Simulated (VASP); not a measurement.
# LuP (F-43m) in VASP: further runs

Aim: see how the results for LuP move with the level of theory and the settings. Levels: PBE, r2SCAN. Tasks: single point.

Everything below comes from runs of VASP 6.6.1. Logs are shortened: lines on timing, memory, paths and dates and some standing lists are left out, and cuts for length are marked.

### Step 1. The cell of the first run

The structure is cubic, space group F-43m (No. 216). Conventional cell: a = 6.117 Å, b = 6.117 Å, c = 6.117 Å, α = 90.00°, β = 90.00°, γ = 90.00°. Lu (site symmetry -43m) has 4 P at 2.65 Å as nearest neighbours. P (site symmetry -43m) has 4 Lu at 2.65 Å as nearest neighbours.

The cell was built by a generator and needn't be a form met in nature.

### Step 2. Single point, PBE (hydrostatic strain -0.3%)

File INCAR:

```
  PREC = Accurate
  ENCUT = 520
  EDIFF = 1E-6
  ISMEAR = -1
  SIGMA = 0.02
  LREAL = F
  LASPH = T
  NELM = 100
  ALGO = Fast
  ISIF = 2
  LWAVE = F
  LCHARG = F
  GGA = PE
  NBANDS = 22
```

File KPOINTS:

```
regular mesh
0
Gamma
  8 8 8
```

File POSCAR:

```
LuP
1.0
    0.0000000000      3.0586213339      3.0586213339
    3.0586213339      0.0000000000      3.0586213339
    3.0586213339      3.0586213339      0.0000000000
Lu P
1 1
Direct
    0.0000000000      0.0000000000      0.0000000000
    0.2500000000      0.2500000000      0.2500000000
```

Potentials or basis: VASP PAW PBE potentials, release 64 (Lu, P).

Launch:

```sh
> cat potpaw_PBE.64/Lu/POTCAR potpaw_PBE.64/P/POTCAR > POTCAR
> mpirun -np 1 vasp_std > vasp.out
```

OUTCAR:

```text
PREC = Accurate
   ENCUT = 520
   EDIFF = 1E-6
   ISMEAR = -1
   LREAL = F
   LASPH = T
   NELM = 100
   ISIF = 2
   GGA = PE

 ion  position               nearest neighbor table
   1  0.000  0.000  0.000-   2 2.65   2 2.65   2 2.65   2 2.65
   2  0.250  0.250  0.250-   1 2.65   1 2.65   1 2.65   1 2.65

  LATTYP: Found a face centered cubic cell.
 ALAT       =     6.1172426678

  Lattice vectors:

 A1 = (   0.0000000000,   3.0586213339,   3.0586213339)
 A2 = (   3.0586213339,   0.0000000000,   3.0586213339)
 A3 = (   3.0586213339,   3.0586213339,   0.0000000000)

Analysis of symmetry for initial positions (statically):
=====================================================================
 Subroutine PRICEL returns:
 Original cell was already a primitive cell.

 Routine SETGRP: Setting up the symmetry group for a
 face centered cubic supercell.

 Subroutine GETGRP returns: Found 24 space group operations
 (whereof 24 operations were pure point group operations)
 out of a pool of 48 trial point group operations.

The static configuration has the point symmetry T_d .

Analysis of symmetry for dynamics (positions and initial velocities):
=====================================================================
 Subroutine PRICEL returns:
 Original cell was already a primitive cell.

 Routine SETGRP: Setting up the symmetry group for a
 face centered cubic supercell.

 Subroutine GETGRP returns: Found 24 space group operations
 (whereof 24 operations were pure point group operations)
 out of a pool of 48 trial point group operations.

The dynamic configuration has the point symmetry T_d .

 Subroutine INISYM returns: Found 24 space group operations
 (whereof 24 operations are pure point group operations),
 and found     1 'primitive' translations

----------------------------------------------------------------------------------------

                                     Primitive cell

  volume of cell :      57.2278

  direct lattice vectors                    reciprocal lattice vectors
     0.000000000  3.058621334  3.058621334    -0.163472344  0.163472344  0.163472344
     3.058621334  0.000000000  3.058621334     0.163472344 -0.163472344  0.163472344
     3.058621334  3.058621334  0.000000000     0.163472344  0.163472344 -0.163472344

  length of vectors
     4.325543773  4.325543773  4.325543773     0.283142406  0.283142406  0.283142406

  position of ions in fractional coordinates (direct lattice)
     0.000000000  0.000000000  0.000000000
     0.250000000  0.250000000  0.250000000

  ion indices of the primitive-cell ions
   primitive index   ion index
                 1           1
                 2           2

----------------------------------------------------------------------------------------

 KPOINTS: regular mesh

Automatic generation of k-mesh.
 Grid dimensions read from file:
 generate k-points for:    8    8    8

 Generating k-lattice:

  Cartesian coordinates                     Fractional coordinates (reciprocal lattice)
    -0.020434043  0.020434043  0.020434043     0.125000000  0.000000000  0.000000000
     0.020434043 -0.020434043  0.020434043     0.000000000  0.125000000  0.000000000
     0.020434043  0.020434043 -0.020434043     0.000000000  0.000000000  0.125000000

  Length of vectors
     0.035392801  0.035392801  0.035392801

  Shift w.r.t. Gamma in fractional coordinates (k-lattice)
     0.000000000  0.000000000  0.000000000

 Subroutine IBZKPT returns following result:
 ===========================================

 Found     29 irreducible k-points:

 Following reciprocal coordinates:
            Coordinates               Weight
  0.000000  0.000000  0.000000      1.000000
  0.125000  0.000000  0.000000      8.000000
  0.250000  0.000000  0.000000      8.000000
  0.375000  0.000000  0.000000      8.000000
  0.500000  0.000000  0.000000      4.000000
  0.125000  0.125000  0.000000      6.000000
[... 16 lines left out ...]
  0.500000  0.250000  0.125000     48.000000
 -0.375000  0.250000  0.125000     24.000000
 [... further k-points ...]
   k-points           NKPTS =     29   k-points in BZ     NKDIM =     29   number of bands    NBANDS=     22
   number of dos      NEDOS =    301   number of ions     NIONS =      2
   total plane-waves  NPLWV =  32768
   dimension x,y,z NGX =    32 NGY =   32 NGZ =   32
   dimension x,y,z NGXF=    64 NGYF=   64 NGZF=   64
   ions per type =               1   1
   NGX,Y,Z   is equivalent  to a cutoff of  12.30, 12.30, 12.30 a.u.
   NGXF,Y,Z  is equivalent  to a cutoff of  24.60, 24.60, 24.60 a.u.
 SYSTEM =  unknown system
   PREC   = accura    normal or accurate (medium, high low for compatibility)
   ISTART =      0    job   : 0-new  1-cont  2-samecut
   ICHARG =      2    charge: 1-file 2-atom 10-const
   ISPIN  =      1    spin polarized calculation?
   LNONCOLLINEAR =      F non collinear calculations
   LSORBIT =      F    spin-orbit coupling
   LASPH  =      T    aspherical Exc in radial PAW
   ENCUT  =  520.0 eV  38.22 Ry    6.18 a.u.   8.04  8.04  8.04*2*pi/ulx,y,z
   NELM   =    100;   NELMIN=  2; NELMDL= -5     # of ELM steps
   EDIFF  = 0.1E-05   stopping-criterion for ELM
   LREAL  =      F    real-space projection
   EDIFFG = 0.1E-04   stopping-criterion for IOM
   NSW    =      0    number of steps for IOM
   IBRION =     -1    ionic relax: 0-MD 1-quasi-New 2-CG
   NFREE  =      0    steps in history (QN), initial steepest desc. (CG)
   ISIF   =      2    stress and relaxation
   ISYM   =      2    0-nonsym 1-usesym 2-fastsym
   POTIM  = 0.5000    time-step for ionic-motion
   TEBEG  =    0.0;   TEEND  =   0.0 temperature during run
   PSTRESS=    0.0 pullay stress
   NELECT =      30.0000    total number of electrons
   NUPDOWN=      -1.0000    fix difference up-down
   EMIN   =  10.00;   EMAX   =-10.00  energy-range for DOS
   EFERMI =   0.00;   METHOD = LEGACY
   ISMEAR =    -1;   SIGMA  =   0.02  broadening in eV -4-tet -1-fermi 0-gaus
   EFERMI_NEDOS =   21; number of points for ismear=-14 and -15
   IALGO  =     68    algorithm
   IMIX   =      4    mixing-type and parameters
     AMIX     =   0.40;   BMIX     =  1.00
     AMIX_MAG =   1.60;   BMIX_MAG =  1.00
  volume/ion in A,a.u.               =      28.61       193.10
  Fermi-wavevector in a.u.,A,eV,Ry     =   1.320017  2.494471 23.707403  1.742445
  Thomas-Fermi vector in A             =   2.449874
   LORBIT       =      0    0 simple, 1 ext, 2 COOP (PROOUT), +10 PAW based schemes
   GGA     = PE    functional components
   LHFCALC =     F    Hartree Fock is set to
   AEXX    =    0.0000 exact exchange contribution
   IVDW    =     0    specifies the selected vdW correction
   LEPSILON=     F    determine dielectric tensor
   LRPA    =     F    only Hartree local field effects (RPA)
 non-spin polarized calculation
 RMM-DIIS sequential band-by-band and
  energy-cutoff  :      520.00
  volume of cell :       57.23
 maximum number of plane-waves:      1572
   NGX = 17   NGY = 17   NGZ = 17

 number of electron      30.0000011 magnetization

 Free energy of the ion-electron system (eV)
  ---------------------------------------------------
  ext. energy  EPLUGINS =         0.00000000
  ---------------------------------------------------
  free energy    TOTEN  =       -11.95744160 eV

  energy without entropy =      -11.95744160  energy(sigma->0) =      -11.95744160

 E-fermi :   1.6436     XC(G=0):  -9.2096

 val. band max:        1.1085521606   @ k =   0.5000   0.5000   0.0000
 cond. band min:       2.7639666251   @ k =   0.5000   0.5000   0.0000
 fundamental gap:      1.6554144645
 Fermi energy:         1.6435796703

 k-point     1 :       0.0000    0.0000    0.0000
  band No.  band energies     occupation
      1     -53.9150      2.00000
      2     -24.5822      2.00000
      3     -24.5822      2.00000
      4     -24.5822      2.00000
      5      -7.8695      2.00000
      6      -2.6339      2.00000
[... 14 lines left out ...]
     21       8.7199      0.00000
     22      10.4870      0.00000

 k-point     2 :       0.1250    0.0000    0.0000
  band No.  band energies     occupation
      1     -53.9148      2.00000
      2     -24.5914      2.00000
      3     -24.5836      2.00000
      4     -24.5836      2.00000
      5      -7.7541      2.00000
      6      -2.6342      2.00000
[... 14 lines left out ...]
     21       8.9654      0.00000
     22       9.6214      0.00000

 k-point     3 :       0.2500    0.0000    0.0000
  band No.  band energies     occupation
      1     -53.9144      2.00000
      2     -24.6133      2.00000
      3     -24.5868      2.00000
      4     -24.5868      2.00000
      5      -7.4621      2.00000
      6      -2.6339      2.00000
[... 14 lines left out ...]
     21       8.5921      0.00000
     22       8.8917      0.00000

 k-point     4 :       0.3750    0.0000    0.0000
  band No.  band energies     occupation
      1     -53.9141      2.00000
      2     -24.6351      2.00000
      3     -24.5900      2.00000
      4     -24.5899      2.00000
      5      -7.1484      2.00000
      6      -2.6302      2.00000
[... 14 lines left out ...]
     21       7.5375      0.00000
     22       9.9016      0.00000

 k-point     5 :       0.5000    0.0000    0.0000
  band No.  band energies     occupation
      1     -53.9139      2.00000
      2     -24.6440      2.00000
      3     -24.5913      2.00000
      4     -24.5913      2.00000
      5      -7.0111      2.00000
      6      -2.6314      2.00000
[... 14 lines left out ...]
     21       6.8808      0.00000
     22      11.2198      0.00000

 k-point     6 :       0.1250    0.1250    0.0000
  band No.  band energies     occupation
      1     -53.9148      2.00000
      2     -24.5915      2.00000
      3     -24.5854      2.00000
      4     -24.5854      2.00000
      5      -7.7153      2.00000
      6      -2.6349      2.00000
[... 14 lines left out ...]
     21       9.0374      0.00000
     22       9.2410      0.00000

 k-point     7 :       0.2500    0.1250    0.0000
  band No.  band energies     occupation
      1     -53.9145      2.00000
      2     -24.6078      2.00000
      3     -24.5891      2.00000
      4     -24.5883      2.00000
      5      -7.4809      2.00000
      6      -2.6365      2.00000
[... 324 lines left out ...]
      6      -2.6668      2.00000
[... 14 lines left out ...]
     21       9.9794      0.00000
     22      10.4182      0.00000

 k-point    21 :       0.5000    0.5000    0.0000
  band No.  band energies     occupation
      1     -53.9135      2.00000
      2     -24.6442      2.00000
      3     -24.6043      2.00000
      4     -24.6043      2.00000
      5      -6.7076      2.00000
      6      -2.6605      2.00000
[... 14 lines left out ...]
     21      11.0299      0.00000
     22      11.5588      0.00000

 k-point    22 :       0.3750    0.2500    0.1250
  band No.  band energies     occupation
      1     -53.9142      2.00000
      2     -24.6199      2.00000
      3     -24.5974      2.00000
      4     -24.5906      2.00000
      5      -7.2350      2.00000
      6      -2.6414      2.00000
[... 14 lines left out ...]
     21       8.5375      0.00000
     22       9.5704      0.00000

 k-point    23 :       0.5000    0.2500    0.1250
  band No.  band energies     occupation
      1     -53.9138      2.00000
      2     -24.6321      2.00000
      3     -24.6042      2.00000
      4     -24.5942      2.00000
      5      -6.9754      2.00000
      6      -2.6503      2.00000
[... 14 lines left out ...]
     21       8.2385      0.00000
     22      10.0222      0.00000

 k-point    24 :      -0.3750    0.2500    0.1250
  band No.  band energies     occupation
      1     -53.9137      2.00000
      2     -24.6373      2.00000
      3     -24.6064      2.00000
      4     -24.5961      2.00000
      5      -6.8637      2.00000
      6      -2.6555      2.00000
[... 14 lines left out ...]
     21       8.1574      0.00000
     22      10.8623      0.00000

 [... further k-points ...]

------------------------ aborting loop because EDIFF is reached ----------------------------------------

  FORCE on cell =-STRESS in cart. coord.  units (eV):
  Direction    XX          YY          ZZ          XY          YZ          ZX
  --------------------------------------------------------------------------------------
  -------------------------------------------------------------------------------------
  Total        0.3340062      0.3340062      0.3340062     -0.0000000     -0.0000000     -0.0000000
  in kB        9.3509985      9.3509985      9.3509985     -0.0000000     -0.0000000     -0.0000000
  external PRESSURE =       9.3509985 kB  Pullay stress =       0.0000000 kB

 VOLUME and BASIS-vectors are now :
 -----------------------------------------------------------------------------
  energy-cutoff  :      520.00
  volume of cell :       57.23
      direct lattice vectors                 reciprocal lattice vectors
     0.000000000  3.058621334  3.058621334    -0.163472344  0.163472344  0.163472344
     3.058621334  0.000000000  3.058621334     0.163472344 -0.163472344  0.163472344
     3.058621334  3.058621334  0.000000000     0.163472344  0.163472344 -0.163472344

 POSITION                                       TOTAL-FORCE (eV/Angst)
 -----------------------------------------------------------------------------------
      0.00000      0.00000      0.00000        -0.000000      0.000000      0.000000
      1.52931      1.52931      1.52931         0.000000     -0.000000     -0.000000
 -----------------------------------------------------------------------------------
    total drift:                                0.000000      0.000000      0.000000

  FREE ENERGIE OF THE ION-ELECTRON SYSTEM (eV)
  ---------------------------------------------------
  free  energy   TOTEN  =       -11.9574415969 eV

  energy  without entropy=      -11.9574415969  energy(sigma->0) =      -11.95744160
```

Run time: 67 s. Hardware: 1 thread of Intel Xeon Platinum 8259CL at 2.50GHz (Skylake/Cascade Lake), shared host; peak memory 0.21 GiB.

Results:

```
Free energy            : -11.9574 eV
Pressure               : 0.9 GPa
Band gap on the k mesh : 1.66 eV, direct
```

Levels at points of the mesh, in eV from the valence-band top:
| k point | band 11 | band 12 | band 13 | band 14 | band 15 | band 16 | band 17 | band 18 | band 19 | band 20 |
| --- | --- | --- | --- | --- | --- | --- | --- | --- | --- | --- |
| (0.00, 0.00, 0.00) | -3.70 | -3.70 | -0.74 | -0.74 | -0.74 | 3.12 | 3.85 | 3.85 | 7.61 | 7.61 |
| (0.50, 0.00, 0.00) | -3.71 | -3.70 | -2.14 | -0.44 | -0.44 | 3.69 | 4.28 | 4.28 | 5.57 | 5.77 |
| (0.50, 0.50, 0.00) | -3.72 | -3.69 | -2.40 | 0.00 | 0.00 | 1.66 | 3.32 | 5.16 | 5.16 | 5.26 |

Caveat: spin-orbit coupling is left out, which moves the levels of the heavy elements.

### Step 3. Single point, r2SCAN (hydrostatic strain -0.3%)

POSCAR is that of step 2.

File INCAR.step1:

```
PREC = Accurate ; ENCUT = 520
ISMEAR = 0 ; SIGMA = 0.01
LREAL = F ; LASPH = T
NELM = 100 ; NBANDS = 22
GGA = PE ; ALGO = Normal
EDIFF = 1E-4 ; LWAVE = T
LCHARG = F
```

File INCAR.step2:

```
PREC = Accurate ; ENCUT = 520
EDIFF = 1E-6 ; ISMEAR = 0
SIGMA = 0.01 ; LREAL = F
LASPH = T ; NELM = 100
ALGO = Normal ; ISIF = 2
LWAVE = F ; LCHARG = T
METAGGA = R2SCAN ; LMIXTAU = T
LELF = T ; LVHAR = T
NBANDS = 22 ; ISTART = 1
```

KPOINTS is that of step 2.

Potentials or basis: VASP PAW PBE potentials, release 64 (Lu, P).

Launch:

```sh
> cat potpaw_PBE.64/Lu/POTCAR potpaw_PBE.64/P/POTCAR > POTCAR
> cp INCAR.step1 INCAR
> mpirun -np 1 vasp_std > vasp.out
> cp INCAR.step2 INCAR
> mpirun -np 1 vasp_std > vasp.out
```

OUTCAR:

```text
PREC = Accurate
   ENCUT = 520
   EDIFF = 1E-6
   ISMEAR = 0
   LREAL = F
   LASPH = T
   NELM = 100
   ISIF = 2
   METAGGA = R2SCAN
   ISTART = 1

 ion  position               nearest neighbor table
   1  0.000  0.000  0.000-   2 2.65   2 2.65   2 2.65   2 2.65
   2  0.250  0.250  0.250-   1 2.65   1 2.65   1 2.65   1 2.65

  LATTYP: Found a face centered cubic cell.
 ALAT       =     6.1172426678

  Lattice vectors:

 A1 = (   0.0000000000,   3.0586213339,   3.0586213339)
 A2 = (   3.0586213339,   0.0000000000,   3.0586213339)
 A3 = (   3.0586213339,   3.0586213339,   0.0000000000)

Analysis of symmetry for initial positions (statically):
=====================================================================
 Subroutine PRICEL returns:
 Original cell was already a primitive cell.

 Routine SETGRP: Setting up the symmetry group for a
 face centered cubic supercell.

 Subroutine GETGRP returns: Found 24 space group operations
 (whereof 24 operations were pure point group operations)
 out of a pool of 48 trial point group operations.

[... 158 lines left out ...]
  ---------------------------------------------------
  free energy    TOTEN  =       -49.51356694 eV

  energy without entropy =      -49.51356694  energy(sigma->0) =      -49.51356694

 E-fermi :   0.9722     XC(G=0):  -9.7731

 val. band max:        0.8806153294   @ k =   0.5000   0.5000   0.0000
 cond. band min:       2.8493116466   @ k =   0.5000   0.5000   0.0000
 fundamental gap:      1.9686963172
 Fermi energy:         0.9722041430

 k-point     1 :       0.0000    0.0000    0.0000
  band No.  band energies     occupation
      1     -55.6842      2.00000
      2     -25.6924      2.00000
      3     -25.6923      2.00000
      4     -25.6923      2.00000
      5      -8.4473      2.00000
      6      -2.8910      2.00000
[... 589 lines left out ...]
     21       8.5651      0.00000
     22      11.3115      0.00000

 [... further k-points ...]

------------------------ aborting loop because EDIFF is reached ----------------------------------------

  FORCE on cell =-STRESS in cart. coord.  units (eV):
  Direction    XX          YY          ZZ          XY          YZ          ZX
  --------------------------------------------------------------------------------------
  -------------------------------------------------------------------------------------
  Total        0.3244564      0.3244564      0.3244564      0.0000000     -0.0000000      0.0000000
  in kB        9.0836373      9.0836373      9.0836373      0.0000000     -0.0000000      0.0000000
  external PRESSURE =       9.0836373 kB  Pullay stress =       0.0000000 kB

 VOLUME and BASIS-vectors are now :
 -----------------------------------------------------------------------------
  energy-cutoff  :      520.00
  volume of cell :       57.23
      direct lattice vectors                 reciprocal lattice vectors
     0.000000000  3.058621334  3.058621334    -0.163472344  0.163472344  0.163472344
     3.058621334  0.000000000  3.058621334     0.163472344 -0.163472344  0.163472344
     3.058621334  3.058621334  0.000000000     0.163472344  0.163472344 -0.163472344

 POSITION                                       TOTAL-FORCE (eV/Angst)
 -----------------------------------------------------------------------------------
      0.00000      0.00000      0.00000         0.000000      0.000000      0.000000
      1.52931      1.52931      1.52931        -0.000000     -0.000000     -0.000000
 -----------------------------------------------------------------------------------
    total drift:                                0.000000      0.000000      0.000001

  FREE ENERGIE OF THE ION-ELECTRON SYSTEM (eV)
  ---------------------------------------------------
  free  energy   TOTEN  =       -49.5135669449 eV

  energy  without entropy=      -49.5135669449  energy(sigma->0) =      -49.51356694
```

Run time: 2.1 min. Hardware: 1 thread of Intel Xeon Platinum 8259CL at 2.50GHz (Skylake/Cascade Lake), shared host; peak memory 0.21 GiB.

What came out:

| Item | Value |
| --- | --- |
| Free energy | -49.5136 eV |
| Pressure | 0.9 GPa |
| Band gap on the k mesh | 1.97 eV, direct |

Caveat: the PAW data sets were made with another functional, which shifts forces and pressure a little; spin-orbit coupling is left out, which moves the levels of the heavy elements.

[end of part 1 of 2]
